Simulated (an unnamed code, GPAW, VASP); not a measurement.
SnSe₂ (P1, 3 atoms in the cell) computed with different codes at matched settings

Self-consistent single point, at a second geometry (atoms moved at random). First geometry:

```
CELL_PARAMETERS angstrom
      1.90500    -3.29956     0.00000
      1.90500     3.29956     0.00000
      0.00000     0.00000     6.14000
ATOMIC_POSITIONS crystal
  Sn 0.00000 0.00000 0.00000
  Se 0.33333 0.66667 0.25000
  Se 0.66667 0.33333 0.75000
```

Second geometry:
```xyz
3
Lattice="1.9050 -3.2996 0.0000 1.9050 3.2996 0.0000 0.0000 0.0000 6.1400" Properties=species:S:1:pos:R:3 pbc="T T T"
Sn    -0.0096    -0.0138     0.0547
Se     1.9153     1.1387     1.5100
Se     1.9043    -1.1249     4.5753
```

Shared settings, as the unnamed code writes them: kpoints.mp_grid.grid = 7 7 4; scf.occupations.method = fermi_dirac; scf.occupations.width = 0.05 eV. Potentials and cutoffs stand in the table.

```json
[
 {"code": "unnamed code", "model": "PBE, default PAW files", "ΔF from the first geometry (meV/atom)": "20.0", "pressure (GPa)": "5.38", "largest force (eV/Å)": "1.432", "gap on the mesh (eV)": "0.770", "cutoff": "420 eV"},
 {"code": "VASP", "model": "PBE, VASP's PBE PAW potentials (set 64)", "ΔF from the first geometry (meV/atom)": "20.2", "pressure (GPa)": "5.35", "largest force (eV/Å)": "1.454", "gap on the mesh (eV)": "0.765", "cutoff": "300 eV"},
 {"code": "GPAW", "model": "PBE, GPAW PAW datasets PBE (gpaw-data 1.0.1)", "ΔF from the first geometry (meV/atom)": "20.2", "pressure (GPa)": "5.21", "largest force (eV/Å)": "1.410", "gap on the mesh (eV)": "0.777", "cutoff": "600 eV"}
]
```

Size of the force on each atom (eV/Å): Sizes of forces hide their directions.

| code | Sn1 | Se2 | Se3 |
|---|---|---|---|
| unnamed code | 1.368 | 1.432 | 0.092 |
| VASP | 1.378 | 1.454 | 0.100 |
| GPAW | 1.373 | 1.410 | 0.080 |

Gaps are read on the mesh.

The spread over the programs that give each value: ΔF from the first geometry within 0.2 meV/atom; pressure within 0.17 GPa; largest force within 0.044 eV/Å; gap on the mesh within 0.012 eV.

The unnamed code's pressure is given at a fixed set of plane waves, as the other plane-wave codes print theirs; with its correction for the finite basis it is 5.42 GPa.

VASP's run is marked for a possible Pulay error in its stress at this cutoff; no cutoff test was made.

The starting cell has typed, rounded lattice constants, without a prior relaxation at this level. For this run, on top of that: atoms moved at random.

Left out of this page: Quantum ESPRESSO, CP2K, Elk, FLEUR and SIESTA (not drawn, or without a comparable value).

Keys are those of the unnamed code.
